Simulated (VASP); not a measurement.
# Al$_{2}$CdS$_{4}$ (sg82): computed properties

Level of theory: r2SCAN meta-GGA, VASP's PBE PAW potentials (set 64) (plane waves; VASP).

```json
{
  "space_group": "I-4 (82)",
  "cell": "a = 5.5826 Å, b = 5.5826 Å, c = 10.1717 Å, α = 90.00°, β = 90.00°, γ = 90.00°",
  "volume_per_atom": "22.64 Å^3/atom",
  "band gap (over mesh and band path)": "3.40 eV",
  "smallest direct gap (over mesh and band path)": "3.48 eV",
  "density": "3.09 g/cm³"
}
```

```xyz
7
Lattice="-2.7913 2.7913 5.0859 2.7913 -2.7913 5.0859 2.7913 2.7913 -5.0859" Properties=species:S:1:pos:R:3 pbc="T T T"
Al     2.7913     2.7913     0.0000
Al     2.7913     0.0000     2.5429
Cd     2.7913     2.7913     5.0859
S      4.0219     1.4790     1.3673
S     -1.2306     1.3123     6.4532
S      1.4790     1.5607    -1.3673
S      1.3123     1.2306     3.7186
```

The compound is Al2CdS4 in the sg82 structure. It was relaxed first. Symmetry was kept, so distortions that lower it aren't found.
